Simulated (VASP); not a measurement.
Computed with PBE GGA, VASP's PBE PAW potentials (set 64) (plane waves; VASP).

VASP input:

KPOINTS:
```
Automatic mesh
0
Gamma
7 7 4
0 0 0
```

POSCAR:
```
Ba(CdSb)2
1.0
  4.8314000000   0.0000000000   0.0000000000
 -2.4157000000   4.1841150000   0.0000000000
  0.0000000000   0.0000000000   8.1588700000
Ba Cd Sb
1 2 2
Cartesian
  0.0000000000   0.0000000000   0.0000000000
  2.4157024157   1.3947036053   5.1632592908
 -0.0000024157   2.7894113947   2.9956107092
  2.4157024157   1.3947036053   2.1652825093
 -0.0000024157   2.7894113947   5.9935874907
```

**INCAR**
```
# general
SYSTEM   =  Ba(CdSb)2
PREC     =  Accurate
ENCUT    =  400
LREAL    =  .FALSE.
LASPH    =  .TRUE.   # aspherical one-centre terms

# electronic loop
EDIFF    =  1E-6
NELM     =  100
ALGO     =  Conjugate
LMAXMIX  =  4

# smearing
ISMEAR   =  1   # Methfessel-Paxton
SIGMA    =  0.1   # width (eV)

# functional
GGA      =  PE   # PBE

# ions
ISIF     =  2   # forces and stress, cell fixed

# output
LWAVE    =  .FALSE.
LCHARG   =  .FALSE.
```

POTCAR, in this order: Ba_sv Cd Sb (PBE.64 set). Program: vasp_std.

What VASP printed:

OUTCAR:
```
 ion  position               nearest neighbor table
   1  0.000  0.000  0.000-   4 3.53   5 3.53   5 3.53   4 3.53   4 3.53   5 3.53   2 4.09   3 4.09
                             3 4.09   2 4.09   3 4.09   2 4.09
   2  0.667  0.333  0.633-   5 2.91   5 2.91   5 2.91   4 3.00   3 3.53   3 3.53   3 3.53   1 4.09
                             1 4.09   1 4.09
   3  0.333  0.667  0.367-   4 2.91   4 2.91   4 2.91   5 3.00   2 3.53   2 3.53   2 3.53   1 4.09
                             1 4.09   1 4.09
   4  0.667  0.333  0.265-   3 2.91   3 2.91   3 2.91   2 3.00   1 3.53   1 3.53   1 3.53
   5  0.333  0.667  0.735-   2 2.91   2 2.91   2 2.91   3 3.00   1 3.53   1 3.53   1 3.53
  LATTYP: Found a hexagonal cell.
 ALAT       =     4.8314000000
 C/A-ratio  =     1.6887175560
 Subroutine PRICEL returns:
 Original cell was already a primitive cell.
 Subroutine GETGRP returns: Found 12 space group operations
The static configuration has the point symmetry D_3d.
The dynamic configuration has the point symmetry D_3d.
 Subroutine INISYM returns: Found 12 space group operations
 Subroutine IBZKPT returns following result:
 Found     28 irreducible k-points:

 Following reciprocal coordinates:
            Coordinates               Weight
  0.000000  0.000000  0.000000      1.000000
  0.142857  0.000000  0.000000      6.000000
  0.285714  0.000000  0.000000      6.000000
  0.428571 -0.000000  0.000000      6.000000
  0.142857  0.142857  0.000000      6.000000
  0.285714  0.142857  0.000000     12.000000
  0.428571  0.142857  0.000000      6.000000
  0.285714  0.285714  0.000000      6.000000
  0.000000  0.000000  0.250000      2.000000
  0.142857  0.000000  0.250000      6.000000
  0.000000  0.142857  0.250000      6.000000
  0.285714  0.000000  0.250000      6.000000
  0.000000  0.285714  0.250000      6.000000
  0.428571 -0.000000  0.250000      6.000000
  0.000000  0.428571  0.250000      6.000000
  0.142857  0.142857  0.250000     12.000000
  0.285714  0.142857  0.250000     12.000000
...
```

### OSZICAR
```
       N       E                     dE             d eps       ncg     rms           ort
DAV:   1     0.270998993397E+03    0.27100E+03   -0.17190E+04   728   0.122E+03
DAV:   2     0.403649707961E+01   -0.26696E+03   -0.26224E+03   728   0.303E+02
DAV:   3    -0.149007763020E+02   -0.18937E+02   -0.18771E+02   728   0.841E+01
DAV:   4    -0.153370639309E+02   -0.43629E+00   -0.43572E+00   728   0.103E+01
DAV:   5    -0.153452015761E+02   -0.81376E-02   -0.81354E-02   728   0.129E+00
SDA:   6    -0.120781800103E+02    0.32670E+01   -0.81354E-02   728   0.159E+02   0.000E+00
CGA:   7    -0.141928623302E+02   -0.21147E+01   -0.21334E+01   728   0.550E+00  -0.159E-01
CGA:   8    -0.143696767392E+02   -0.17681E+00   -0.17928E+00   728   0.849E-01  -0.175E-01
CGA:   9    -0.143971652691E+02   -0.27489E-01   -0.27533E-01   728   0.307E-01  -0.241E-03
CGA:  10    -0.144044793199E+02   -0.73141E-02   -0.73114E-02   728   0.622E-02   0.173E-04
CGA:  11    -0.144064196533E+02   -0.19403E-02   -0.19415E-02   728   0.166E-02  -0.208E-04
CGA:  12    -0.144068862088E+02   -0.46656E-03   -0.46520E-03   728   0.357E-03   0.275E-04
CGA:  13    -0.144070170037E+02   -0.13079E-03   -0.13131E-03   728   0.138E-03  -0.406E-05
CGA:  14    -0.144070671280E+02   -0.50124E-04   -0.51078E-04   728   0.654E-04  -0.758E-05
CGA:  15    -0.144070850230E+02   -0.17895E-04   -0.17832E-04   728   0.307E-04   0.226E-05
CGA:  16    -0.144070943740E+02   -0.93510E-05   -0.93042E-05   728   0.818E-05   0.161E-05
CGA:  17    -0.144070974287E+02   -0.30547E-05   -0.29893E-05   728   0.255E-05   0.808E-06
CGA:  18    -0.144070986412E+02   -0.12126E-05   -0.12358E-05   728   0.112E-05  -0.135E-06
CGA:  19    -0.144070993087E+02   -0.66751E-06   -0.66967E-06   728   0.784E-06  -0.208E-06
   1 F= -.14407099E+02 E0= -.14407212E+02  d E =0.338059E-03
```

OUTCAR:
```
------------------------ aborting loop because EDIFF is reached ----------------------------------------
  FORCE on cell =-STRESS in cart. coord.  units (eV):
  Direction    XX          YY          ZZ          XY          YZ          ZX
  --------------------------------------------------------------------------------------
  Total        0.6832462      0.6832461      0.3212351      0.0000000     -0.0000000      0.0000000
  in kB        6.6371429      6.6371424      3.1205198      0.0000000     -0.0000000      0.0000000
  external PRESSURE =       5.4649350 kB  Pullay stress =       0.0000000 kB
  volume of cell :      164.93
      direct lattice vectors                 reciprocal lattice vectors
     4.831400000  0.000000000  0.000000000     0.206979343  0.119499584  0.000000000
    -2.415700000  4.184115000  0.000000000     0.000000000  0.238999167  0.000000000
     0.000000000  0.000000000  8.158870000     0.000000000  0.000000000  0.122565993
 POSITION                                       TOTAL-FORCE (eV/Angst)
 -----------------------------------------------------------------------------------
      0.00000      0.00000      0.00000        -0.000000      0.000000      0.000000
      2.41570      1.39470      5.16326         0.000000      0.000000      0.006223
     -0.00000      2.78941      2.99561        -0.000000     -0.000000     -0.006223
      2.41570      1.39470      2.16528         0.000000     -0.000000     -0.106137
     -0.00000      2.78941      5.99359         0.000000      0.000000      0.106137
 -----------------------------------------------------------------------------------
    total drift:                                0.000000      0.000000      0.000000
  FREE ENERGIE OF THE ION-ELECTRON SYSTEM (eV)
  ---------------------------------------------------
  free  energy   TOTEN  =       -14.4070993087 eV

  energy  without entropy=      -14.4074373677  energy(sigma->0) =      -14.40721200
```
(Selected blocks of OUTCAR.)

The structure comes from a computed database's BaCd2Sb2 entry (P-3m1); how it stands against other phases isn't given here. The cell was not relaxed at this level. The run is one of a series of settings (ALGO = Conjugate against the base run), some of them coarse on purpose.
